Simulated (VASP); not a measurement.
# LaAs (zincblende type) (F-43m) in VASP: notebook

The runs below take LaAs (zincblende type) through single point, relaxation of cell and atoms, with PBEsol.

Program: VASP 6.6.1. These are calculated values, not measurements. Logs are shortened: lines on timing, memory, paths and dates and some standing lists are left out, and cuts for length are marked.

## Step 1: The cell of the first run

Symmetry: F-43m, No. 216, cubic system. The conventional cell has a = 6.438 Å, b = 6.438 Å, c = 6.438 Å, α = 90.00°, β = 90.00°, γ = 90.00°. Within 3.7 Å of La (site symmetry -43m) lie 4 As at 2.79 Å. Within 3.7 Å of As (site symmetry -43m) lie 4 La at 2.79 Å.

## Step 2: Single point, PBEsol (33.36 Å³/atom)

INCAR

```
PREC     = Accurate       # precision mode
ENCUT    = 520            # plane-wave cutoff, eV
EDIFF    = 1E-6           # SCF threshold, eV
ISMEAR   = -1             # smearing method
SIGMA    = 0.05           # smearing width, eV
LREAL    = F              # projectors in reciprocal space
LASPH    = T              # aspherical terms in the spheres
NELM     = 60             # most SCF steps
ALGO     = Normal         # electronic algorithm
ISIF     = 2              # what is computed and relaxed
LWAVE    = F              # write WAVECAR
LCHARG   = F              # write CHGCAR
GGA      = PS             # functional
NBANDS   = 15             # bands
```

KPOINTS

```
regular mesh
0
Gamma
  12 12 12
```

POSCAR

```
LaAs
1.0
    0.0000000000      3.2190501555      3.2190501555
    3.2190501555      0.0000000000      3.2190501555
    3.2190501555      3.2190501555      0.0000000000
La As
1 1
Direct
    0.0000000000      0.0000000000      0.0000000000
    0.2500000000      0.2500000000      0.2500000000
```

Potentials or basis: VASP PAW PBE potentials, release 64 (La, As).

Command:

```sh
> cat potpaw_PBE.64/La/POTCAR potpaw_PBE.64/As/POTCAR > POTCAR
> mpirun -np 1 vasp_std > vasp.out
```

OUTCAR:

```text
PREC = Accurate
   ENCUT = 520
   EDIFF = 1E-6
   ISMEAR = -1
   LREAL = F
   LASPH = T
   NELM = 60
   ISIF = 2
   GGA = PS

 ion  position               nearest neighbor table
   1  0.000  0.000  0.000-   2 2.79   2 2.79   2 2.79   2 2.79
   2  0.250  0.250  0.250-   1 2.79   1 2.79   1 2.79   1 2.79

  LATTYP: Found a face centered cubic cell.
 ALAT       =     6.4381003110

  Lattice vectors:

 A1 = (   0.0000000000,   3.2190501555,   3.2190501555)
 A2 = (   3.2190501555,   0.0000000000,   3.2190501555)
 A3 = (   3.2190501555,   3.2190501555,   0.0000000000)

Analysis of symmetry for initial positions (statically):
=====================================================================
 Subroutine PRICEL returns:
 Original cell was already a primitive cell.

 Routine SETGRP: Setting up the symmetry group for a
 face centered cubic supercell.

 Subroutine GETGRP returns: Found 24 space group operations
 (whereof 24 operations were pure point group operations)
 out of a pool of 48 trial point group operations.

The static configuration has the point symmetry T_d .

Analysis of symmetry for dynamics (positions and initial velocities):
=====================================================================
 Subroutine PRICEL returns:
 Original cell was already a primitive cell.

 Routine SETGRP: Setting up the symmetry group for a
 face centered cubic supercell.

 Subroutine GETGRP returns: Found 24 space group operations
 (whereof 24 operations were pure point group operations)
 out of a pool of 48 trial point group operations.

The dynamic configuration has the point symmetry T_d .

 Subroutine INISYM returns: Found 24 space group operations
 (whereof 24 operations are pure point group operations),
 and found     1 'primitive' translations

----------------------------------------------------------------------------------------

                                     Primitive cell

  volume of cell :      66.7134

  direct lattice vectors                    reciprocal lattice vectors
     0.000000000  3.219050156  3.219050156    -0.155325321  0.155325321  0.155325321
     3.219050156  0.000000000  3.219050156     0.155325321 -0.155325321  0.155325321
     3.219050156  3.219050156  0.000000000     0.155325321  0.155325321 -0.155325321

  length of vectors
     4.552424388  4.552424388  4.552424388     0.269031348  0.269031348  0.269031348

  position of ions in fractional coordinates (direct lattice)
     0.000000000  0.000000000  0.000000000
     0.250000000  0.250000000  0.250000000

  ion indices of the primitive-cell ions
   primitive index   ion index
                 1           1
                 2           2

----------------------------------------------------------------------------------------

 KPOINTS: regular mesh

Automatic generation of k-mesh.
 Grid dimensions read from file:
 generate k-points for:   12   12   12

 Generating k-lattice:

  Cartesian coordinates                     Fractional coordinates (reciprocal lattice)
    -0.012943777  0.012943777  0.012943777     0.083333333  0.000000000  0.000000000
     0.012943777 -0.012943777  0.012943777     0.000000000  0.083333333  0.000000000
     0.012943777  0.012943777 -0.012943777     0.000000000  0.000000000  0.083333333

  Length of vectors
     0.022419279  0.022419279  0.022419279

  Shift w.r.t. Gamma in fractional coordinates (k-lattice)
     0.000000000  0.000000000  0.000000000

 Subroutine IBZKPT returns following result:
 ===========================================

 Found     72 irreducible k-points:

 Following reciprocal coordinates:
            Coordinates               Weight
  0.000000  0.000000  0.000000      1.000000
  0.083333  0.000000  0.000000      8.000000
  0.166667  0.000000  0.000000      8.000000
  0.250000  0.000000  0.000000      8.000000
  0.333333  0.000000  0.000000      8.000000
  0.416667  0.000000  0.000000      8.000000
[... 16 lines left out ...]
  0.500000  0.166667  0.000000     24.000000
 -0.416667  0.166667  0.000000     24.000000
 [... further k-points ...]
   k-points           NKPTS =     72   k-points in BZ     NKDIM =     72   number of bands    NBANDS=     15
   number of dos      NEDOS =    301   number of ions     NIONS =      2
   total plane-waves  NPLWV =  46656
   dimension x,y,z NGX =    36 NGY =   36 NGZ =   36
   dimension x,y,z NGXF=    72 NGYF=   72 NGZF=   72
   ions per type =               1   1
   NGX,Y,Z   is equivalent  to a cutoff of  13.15, 13.15, 13.15 a.u.
   NGXF,Y,Z  is equivalent  to a cutoff of  26.29, 26.29, 26.29 a.u.
 SYSTEM =  unknown system
   PREC   = accura    normal or accurate (medium, high low for compatibility)
   ISTART =      0    job   : 0-new  1-cont  2-samecut
   ICHARG =      2    charge: 1-file 2-atom 10-const
   ISPIN  =      1    spin polarized calculation?
   LNONCOLLINEAR =      F non collinear calculations
   LSORBIT =      F    spin-orbit coupling
   LASPH  =      T    aspherical Exc in radial PAW
   ENCUT  =  520.0 eV  38.22 Ry    6.18 a.u.   8.46  8.46  8.46*2*pi/ulx,y,z
   NELM   =     60;   NELMIN=  2; NELMDL= -5     # of ELM steps
   EDIFF  = 0.1E-05   stopping-criterion for ELM
   LREAL  =      F    real-space projection
   EDIFFG = 0.1E-04   stopping-criterion for IOM
   NSW    =      0    number of steps for IOM
   IBRION =     -1    ionic relax: 0-MD 1-quasi-New 2-CG
   NFREE  =      0    steps in history (QN), initial steepest desc. (CG)
   ISIF   =      2    stress and relaxation
   ISYM   =      2    0-nonsym 1-usesym 2-fastsym
   POTIM  = 0.5000    time-step for ionic-motion
   TEBEG  =    0.0;   TEEND  =   0.0 temperature during run
   PSTRESS=    0.0 pullay stress
   NELECT =      16.0000    total number of electrons
   NUPDOWN=      -1.0000    fix difference up-down
   EMIN   =  10.00;   EMAX   =-10.00  energy-range for DOS
   EFERMI =   0.00;   METHOD = LEGACY
   ISMEAR =    -1;   SIGMA  =   0.05  broadening in eV -4-tet -1-fermi 0-gaus
   EFERMI_NEDOS =   21; number of points for ismear=-14 and -15
   IALGO  =     38    algorithm
   IMIX   =      4    mixing-type and parameters
     AMIX     =   0.40;   BMIX     =  1.00
     AMIX_MAG =   1.60;   BMIX_MAG =  1.00
  volume/ion in A,a.u.               =      33.36       225.10
  Fermi-wavevector in a.u.,A,eV,Ry     =   1.017131  1.922100 14.075994  1.034556
  Thomas-Fermi vector in A             =   2.150515
   LORBIT       =      0    0 simple, 1 ext, 2 COOP (PROOUT), +10 PAW based schemes
   GGA     = PS    functional components
   LHFCALC =     F    Hartree Fock is set to
   AEXX    =    0.0000 exact exchange contribution
   IVDW    =     0    specifies the selected vdW correction
   LEPSILON=     F    determine dielectric tensor
   LRPA    =     F    only Hartree local field effects (RPA)
 non-spin polarized calculation
  energy-cutoff  :      520.00
  volume of cell :       66.71
 maximum number of plane-waves:      1820
 NGX is ok and might be reduce to    36
   NGX = 17   NGY = 17   NGZ = 17

 number of electron      15.9999999 magnetization

 Free energy of the ion-electron system (eV)
  ---------------------------------------------------
  ext. energy  EPLUGINS =         0.00000000
  ---------------------------------------------------
  free energy    TOTEN  =       -12.20000717 eV

  energy without entropy =      -12.20000641  energy(sigma->0) =      -12.20000679

 E-fermi :   4.9957     XC(G=0):  -8.9159

 val. band max:        4.4044977309   @ k =   0.5000   0.5000   0.0000
 cond. band min:       5.6088206771   @ k =  -0.2500   0.5000   0.2500
 fundamental gap:      1.2043229462
 Fermi energy:         4.9956930340

 k-point     1 :       0.0000    0.0000    0.0000
  band No.  band energies     occupation
      1     -27.3145      2.00000
      2     -11.0244      2.00000
      3     -11.0244      2.00000
      4     -11.0244      2.00000
      5      -5.0183      2.00000
      6       2.8159      2.00000
      7       2.8159      2.00000
      8       2.8159      2.00000
      9       5.9264      0.00000
     10       7.3860      0.00000
     11       7.3860      0.00000
     12       7.4432      0.00000
     13       7.4432      0.00000
     14       7.4432      0.00000
     15       7.7119      0.00000

 k-point     2 :       0.0833    0.0000    0.0000
  band No.  band energies     occupation
      1     -27.3126      2.00000
      2     -11.0639      2.00000
      3     -11.0284      2.00000
      4     -11.0284      2.00000
      5      -4.9584      2.00000
      6       2.7490      2.00000
      7       2.8539      2.00000
      8       2.8539      2.00000
      9       6.1030      0.00000
     10       7.2214      0.00000
     11       7.2214      0.00000
     12       7.4325      0.00000
     13       7.5497      0.00000
     14       7.5497      0.00000
     15       7.7125      0.00000

 k-point     3 :       0.1667    0.0000    0.0000
  band No.  band energies     occupation
      1     -27.3075      2.00000
      2     -11.1684      2.00000
      3     -11.0394      2.00000
      4     -11.0394      2.00000
      5      -4.8015      2.00000
      6       2.6385      2.00000
      7       2.9547      2.00000
      8       2.9547      2.00000
      9       6.4803      0.00000
     10       7.0496      0.00000
     11       7.0496      0.00000
     12       7.4093      0.00000
     13       7.6023      0.00000
     14       7.6023      0.00000
     15       7.7142      0.00000
[... 343 lines left out ...]
 k-point    23 :       0.5000    0.1667    0.0000
  band No.  band energies     occupation
      1     -27.2840      2.00000
      2     -11.5225      2.00000
      3     -11.1496      2.00000
      4     -11.1061      2.00000
      5      -4.1772      2.00000
      6       2.8243      2.00000
      7       3.3945      2.00000
      8       3.5295      2.00000
      9       6.4434      0.00000
     10       7.1342      0.00000
     11       7.2522      0.00000
     12       7.3815      0.00000
     13       7.6015      0.00000
     14       7.6511      0.00000
     15       7.7441      0.00000

 k-point    24 :      -0.4167    0.1667    0.0000
  band No.  band energies     occupation
      1     -27.2836      2.00000
      2     -11.5275      2.00000
      3     -11.1624      2.00000
      4     -11.0984      2.00000
      5      -4.1667      2.00000
      6       3.0252      2.00000
      7       3.2611      2.00000
      8       3.4884      2.00000
      9       6.4800      0.00000
     10       7.0837      0.00000
     11       7.2291      0.00000
     12       7.3856      0.00000
     13       7.6199      0.00000
     14       7.6368      0.00000
     15       7.7457      0.00000

 [... further k-points ...]
[... 5 lines left out ...]
  --------------------------------------------------------------------------------------
  -------------------------------------------------------------------------------------
  Total        3.0901734      3.0901734      3.0901734      0.0000000      0.0000000      0.0000000
  in kB       74.2130374     74.2130374     74.2130374      0.0000000      0.0000000      0.0000000
  external PRESSURE =      74.2130374 kB  Pullay stress =       0.0000000 kB

 VOLUME and BASIS-vectors are now :
 -----------------------------------------------------------------------------
  energy-cutoff  :      520.00
  volume of cell :       66.71
      direct lattice vectors                 reciprocal lattice vectors
     0.000000000  3.219050156  3.219050156    -0.155325321  0.155325321  0.155325321
     3.219050156  0.000000000  3.219050156     0.155325321 -0.155325321  0.155325321
     3.219050156  3.219050156  0.000000000     0.155325321  0.155325321 -0.155325321

 POSITION                                       TOTAL-FORCE (eV/Angst)
 -----------------------------------------------------------------------------------
      0.00000      0.00000      0.00000         0.000000      0.000000      0.000000
      1.60953      1.60953      1.60953        -0.000000     -0.000000     -0.000000
 -----------------------------------------------------------------------------------
    total drift:                               -0.000000     -0.000000     -0.000000

  FREE ENERGIE OF THE ION-ELECTRON SYSTEM (eV)
  ---------------------------------------------------
  free  energy   TOTEN  =       -12.2000071657 eV

  energy  without entropy=      -12.2000064069  energy(sigma->0) =      -12.20000679
```

Wall time 55 s (1 thread of Intel Xeon Platinum 8559C (Emerald Rapids), shared host); peak memory 0.26 GiB.

What came out:

- Free energy: -12.2000 eV
- Pressure: 7.4 GPa
- Band gap on the k mesh: 1.20 eV (least direct gap 1.21 eV)

Levels at points of the mesh, in eV from the valence-band top:
```tsv
k point	band 4	band 5	band 6	band 7	band 8	band 9	band 10	band 11	band 12	band 13
(0.00, 0.00, 0.00)	-15.43	-9.42	-1.59	-1.59	-1.59	1.52	2.98	2.98	3.04	3.04
(0.50, 0.00, 0.00)	-15.49	-8.67	-1.34	-1.12	-1.12	2.48	2.80	2.81	2.81	3.22
(0.50, 0.50, 0.00)	-15.58	-8.40	-2.42	0.00	0.00	1.32	2.74	2.99	3.08	3.08
```

Caveat: the cell stands under pressure; the PAW data sets were made with another functional, which shifts forces and pressure a little; spin-orbit coupling is left out, which moves the levels of the heavy elements. A k mesh can miss the band edges.

## Step 3: Single point, PBEsol

This run uses another cell than the first one, of 37.91 Å³/atom.

INCAR

```
SYSTEM = LaAs
PREC     = Accurate       ! precision mode
ENCUT    = 520            ! plane-wave cutoff, eV
EDIFF    = 1E-6           ! SCF threshold, eV
ISMEAR   = -1             ! smearing method
SIGMA    = 0.05           ! smearing width, eV
LREAL    = .False.        ! projectors in reciprocal space
LASPH    = .True.         ! aspherical terms in the spheres
NELM     = 60             ! most SCF steps
ALGO     = Normal         ! electronic algorithm
ISIF     = 2              ! what is computed and relaxed
LWAVE    = .False.        ! write WAVECAR
LCHARG   = .False.        ! write CHGCAR
GGA      = PS             ! functional
NBANDS   = 15             ! bands
```

KPOINTS

```
Automatic mesh
0
Gamma
  12 12 12
  0 0 0
```

POSCAR

```
LaAs
1.0
    0.0000000000      3.3591818830      3.3591818830
    3.3591818830      0.0000000000      3.3591818830
    3.3591818830      3.3591818830      0.0000000000
La As
1 1
Direct
    0.0000000000      0.0000000000      0.0000000000
    0.2500000000      0.2500000000      0.2500000000
```

Potentials or basis: VASP PAW PBE potentials, release 64 (La, As).

Command:

```sh
> cat potpaw_PBE.64/La/POTCAR potpaw_PBE.64/As/POTCAR > POTCAR
> mpirun -np 1 vasp_std > vasp.out
```

OUTCAR:

```text
SYSTEM = LaAs
   PREC = Accurate
   ENCUT = 520
   EDIFF = 1E-6
   ISMEAR = -1
   LREAL = .False.
   LASPH = .True.
   NELM = 60
   ISIF = 2
   GGA = PS

 ion  position               nearest neighbor table
   1  0.000  0.000  0.000-   2 2.91   2 2.91   2 2.91   2 2.91
   2  0.250  0.250  0.250-   1 2.91   1 2.91   1 2.91   1 2.91

  LATTYP: Found a face centered cubic cell.
 ALAT       =     6.7183637660

  Lattice vectors:

 A1 = (   0.0000000000,   3.3591818830,   3.3591818830)
 A2 = (   3.3591818830,   0.0000000000,   3.3591818830)
 A3 = (   3.3591818830,   3.3591818830,   0.0000000000)

Analysis of symmetry for initial positions (statically):
=====================================================================
 Subroutine PRICEL returns:
 Original cell was already a primitive cell.

 Routine SETGRP: Setting up the symmetry group for a
 face centered cubic supercell.

 Subroutine GETGRP returns: Found 24 space group operations
 (whereof 24 operations were pure point group operations)
 out of a pool of 48 trial point group operations.

The static configuration has the point symmetry T_d .

Analysis of symmetry for dynamics (positions and initial velocities):
[... 164 lines left out ...]

 k-point     1 :       0.0000    0.0000    0.0000
  band No.  band energies     occupation
      1     -28.6242      2.00000
      2     -12.2881      2.00000
      3     -12.2881      2.00000
      4     -12.2881      2.00000
      5      -5.7276      2.00000
      6       2.1267      2.00000
      7       2.1267      2.00000
      8       2.1267      2.00000
      9       4.8698      0.00000
     10       6.1200      0.00000
     11       6.1200      0.00000
     12       6.1200      0.00000
     13       6.2949      0.00000
     14       6.2971      0.00000
[... 401 lines left out ...]
      2     -12.5795      2.00000
      3     -12.3693      2.00000
      4     -12.3321      2.00000
      5      -5.1244      2.00000
      6       2.1810      2.00000
      7       2.4320      2.00000
      8       2.6730      2.00000
      9       5.4414      0.00000
     10       5.9155      0.00000
     11       5.9728      0.00000
     12       6.0764      0.00000
     13       6.2374      0.00000
     14       6.2497      0.00000
     15       6.3280      0.00000

 [... further k-points ...]
[... 5 lines left out ...]
  --------------------------------------------------------------------------------------
  -------------------------------------------------------------------------------------
  Total        0.0266025      0.0266025      0.0266025      0.0000000      0.0000000      0.0000000
  in kB        0.5622150      0.5622150      0.5622150      0.0000000      0.0000000      0.0000000
  external PRESSURE =       0.5622150 kB  Pullay stress =       0.0000000 kB

 VOLUME and BASIS-vectors are now :
 -----------------------------------------------------------------------------
  energy-cutoff  :      520.00
  volume of cell :       75.81
      direct lattice vectors                 reciprocal lattice vectors
     0.000000000  3.359181883  3.359181883    -0.148845766  0.148845766  0.148845766
     3.359181883  0.000000000  3.359181883     0.148845766 -0.148845766  0.148845766
     3.359181883  3.359181883  0.000000000     0.148845766  0.148845766 -0.148845766

 POSITION                                       TOTAL-FORCE (eV/Angst)
 -----------------------------------------------------------------------------------
      0.00000      0.00000      0.00000         0.000000     -0.000000     -0.000000
      1.67959      1.67959      1.67959        -0.000000      0.000000      0.000000
 -----------------------------------------------------------------------------------
    total drift:                                0.000000      0.000000      0.000000

  FREE ENERGIE OF THE ION-ELECTRON SYSTEM (eV)
  ---------------------------------------------------
  free  energy   TOTEN  =       -12.3928346526 eV

  energy  without entropy=      -12.3928344140  energy(sigma->0) =      -12.39283453
```

Run time: 59 s. Hardware: 1 thread of Intel Xeon Platinum 8559C (Emerald Rapids), shared host; peak memory 0.27 GiB.

What came out:

```
Free energy            : -12.3928 eV
Pressure               : 0.1 GPa
Band gap on the k mesh : 1.33 eV
```

Caveat: the PAW data sets were made with another functional, which shifts forces and pressure a little; spin-orbit coupling is left out, which moves the levels of the heavy elements. A k mesh can miss the band edges.

[end of part 1 of 2]
